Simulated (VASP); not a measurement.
All values below come from r2SCAN meta-GGA, VASP's PBE PAW potentials (set 64) (plane waves; VASP).

VASP ran on this input.

POSCAR:
```
Na2S
1
    0.0000000000     3.2450859624     3.2450859624
    3.2450859624     0.0000000000     3.2450859624
    3.2450859624     3.2450859624    -0.0000000000
Na S
2 1
Direct
  0.2500000000   0.2500000000   0.2500000000
  0.7500000000   0.7500000000   0.7500000000
  0.0000000000   0.0000000000   0.0000000000
```

**KPOINTS**
```
K-points
0
gamma
 7 7 7
0 0 0
```

**KPOINTS_OPT**
```
k-points along high-symmetry lines
10
Line-mode
Reciprocal
  0.000000   0.000000   0.000000 ! GAMMA
  0.500000   0.000000   0.500000 ! X

  0.500000   0.000000   0.500000 ! X
  0.625000   0.250000   0.625000 ! U

  0.375000   0.375000   0.750000 ! K
  0.000000   0.000000   0.000000 ! GAMMA

  0.000000   0.000000   0.000000 ! GAMMA
  0.500000   0.500000   0.500000 ! L

  0.500000   0.500000   0.500000 ! L
  0.500000   0.250000   0.750000 ! W

  0.500000   0.250000   0.750000 ! W
  0.500000   0.000000   0.500000 ! X
```

**INCAR**
```
# general
SYSTEM  = Na2S
PREC    = Accurate
ENCUT   = 400
LREAL   = .FALSE.
LASPH   = .TRUE.

# electronic loop
EDIFF   = 1E-7
NELM    = 100
ALGO    = Normal
LMIXTAU = .TRUE.

# smearing
ISMEAR  = -5

# functional
METAGGA = R2SCAN

# ions
ISIF    = 2

# output
LWAVE   = .FALSE.
LCHARG  = .FALSE.
LORBIT  = 11
NEDOS   = 601

# other
LEFG    = .TRUE.
```

POTCAR, in this order: Na_pv S (PBE.64 set). Program: vasp_std.

The resulting files:

### OSZICAR
```
       N       E                     dE             d eps       ncg     rms          rms(c)
DAV:   1     0.125435808329E+03    0.12544E+03   -0.98570E+03   560   0.129E+03
DAV:   2    -0.112055845402E+02   -0.13664E+03   -0.13489E+03   608   0.344E+02
DAV:   3    -0.215042051369E+02   -0.10299E+02   -0.10253E+02   680   0.975E+01
DAV:   4    -0.217047716590E+02   -0.20057E+00   -0.20036E+00   704   0.141E+01
DAV:   5    -0.217088246135E+02   -0.40530E-02   -0.40528E-02   736   0.201E+00    0.377E+00
DAV:   6    -0.190566480736E+02    0.26522E+01   -0.21402E+00   614   0.137E+01    0.399E+00
DAV:   7    -0.185931924225E+02    0.46346E+00   -0.28257E-01   596   0.736E+00    0.202E+00
DAV:   8    -0.197336634827E+02   -0.11405E+01   -0.84283E-01   560   0.570E+00    0.111E+00
DAV:   9    -0.189171967455E+02    0.81647E+00   -0.36999E-01   566   0.553E+00    0.614E-01
DAV:  10    -0.188557466469E+02    0.61450E-01   -0.18602E-01   560   0.520E+00    0.236E-01
DAV:  11    -0.189314168880E+02   -0.75670E-01   -0.11643E-01   560   0.419E+00    0.258E-01
DAV:  12    -0.189431438112E+02   -0.11727E-01   -0.49178E-03   674   0.863E-01    0.198E-01
DAV:  13    -0.189605200744E+02   -0.17376E-01   -0.42229E-02   560   0.216E+00    0.199E-01
DAV:  14    -0.189588098168E+02    0.17103E-02   -0.10264E-03   674   0.294E-01    0.271E-01
DAV:  15    -0.189547705394E+02    0.40393E-02   -0.14241E-03   572   0.393E-01    0.302E-01
DAV:  16    -0.189477290283E+02    0.70415E-02   -0.85224E-04   572   0.225E-01    0.401E-01
DAV:  17    -0.189466737355E+02    0.10553E-02   -0.12462E-04   572   0.102E-01    0.367E-01
DAV:  18    -0.189594634845E+02   -0.12790E-01   -0.29724E-03   560   0.482E-01    0.630E-01
DAV:  19    -0.189546309381E+02    0.48325E-02   -0.22100E-03   560   0.526E-01    0.354E-01
DAV:  20    -0.189693116400E+02   -0.14681E-01   -0.87954E-03   560   0.867E-01    0.209E-01
DAV:  21    -0.189697168199E+02   -0.40518E-03   -0.23870E-04   578   0.145E-01    0.205E-01
DAV:  22    -0.189695437728E+02    0.17305E-03   -0.39440E-04   566   0.129E-01    0.259E-02
DAV:  23    -0.189695825051E+02   -0.38732E-04   -0.58635E-05   572   0.103E-01    0.394E-02
DAV:  24    -0.189695777971E+02    0.47080E-05   -0.17224E-05   590   0.413E-02    0.115E-02
DAV:  25    -0.189695897859E+02   -0.11989E-04   -0.59408E-06   572   0.298E-02    0.277E-03
DAV:  26    -0.189695928766E+02   -0.30907E-05   -0.18318E-07   640   0.539E-03    0.523E-03
DAV:  27    -0.189695881793E+02    0.46974E-05   -0.10920E-06   572   0.921E-03    0.361E-03
DAV:  28    -0.189695901850E+02   -0.20057E-05   -0.40407E-07   560   0.800E-03    0.540E-04
DAV:  29    -0.189695894547E+02    0.73026E-06   -0.10221E-07   424   0.277E-03    0.319E-04
DAV:  30    -0.189695893528E+02    0.10188E-06   -0.12018E-08   334   0.163E-03    0.465E-04
DAV:  31    -0.189695892212E+02    0.13160E-06   -0.16415E-09   334   0.431E-04    0.519E-04
DAV:  32    -0.189695891949E+02    0.26304E-07   -0.88392E-10   328   0.414E-04
   1 F= -.18969589E+02 E0= -.18969589E+02  d E =0.000000E+00
       N       E                     dE             ncg
       N       E                     dE             ncg
       N       E                     dE             ncg
```

File OUTCAR:
```
------------------------ aborting loop because EDIFF is reached ----------------------------------------
  FORCE on cell =-STRESS in cart. coord.  units (eV):
  Direction    XX          YY          ZZ          XY          YZ          ZX
  --------------------------------------------------------------------------------------
  Total       -0.0392000     -0.0392000     -0.0392000      0.0000000      0.0000000      0.0000000
  in kB       -0.9189428     -0.9189428     -0.9189428      0.0000000      0.0000000      0.0000000
  external PRESSURE =      -0.9189428 kB  Pullay stress =       0.0000000 kB
  volume of cell :       68.35
      direct lattice vectors                 reciprocal lattice vectors
     0.000000000  3.245085962  3.245085962    -0.154079123  0.154079123  0.154079123
     3.245085962  0.000000000  3.245085962     0.154079123 -0.154079123  0.154079123
     3.245085962  3.245085962  0.000000000     0.154079123  0.154079123 -0.154079123
 POSITION                                       TOTAL-FORCE (eV/Angst)
 -----------------------------------------------------------------------------------
      1.62254      1.62254      1.62254        -0.000000     -0.000000      0.000000
      4.86763      4.86763      4.86763         0.000000      0.000000     -0.000000
      0.00000      0.00000      0.00000         0.000000     -0.000000      0.000000
 -----------------------------------------------------------------------------------
    total drift:                                0.000000     -0.000000      0.000000
  FREE ENERGIE OF THE ION-ELECTRON SYSTEM (eV)
  ---------------------------------------------------
  free  energy   TOTEN  =       -18.9695891949 eV

  energy  without entropy=      -18.9695891949  energy(sigma->0) =      -18.96958919

 total charge

# of ion       s       p       d       tot
------------------------------------------
    1        0.059   5.990   0.000   6.049
    2        0.059   5.990   0.000   6.049
    3        1.297   2.464   0.000   3.761
--------------------------------------------------
tot          1.415  14.444   0.000  15.860

 Electric field gradients after diagonalization (V/A^2)
 (convention: |V_zz| > |V_xx| > |V_yy|)
----------------------------------------------------------------------
 ion       V_xx      V_yy      V_zz     asymmetry (V_yy - V_xx)/ V_zz
----------------------------------------------------------------------
   1      -0.001    -0.001     0.001       0.000
   2      -0.001    -0.001     0.001       0.000
   3       0.001     0.001    -0.002       0.000
```
(Selected blocks of OUTCAR.)

The compound is Na2S in the antifluorite structure. It was relaxed first.
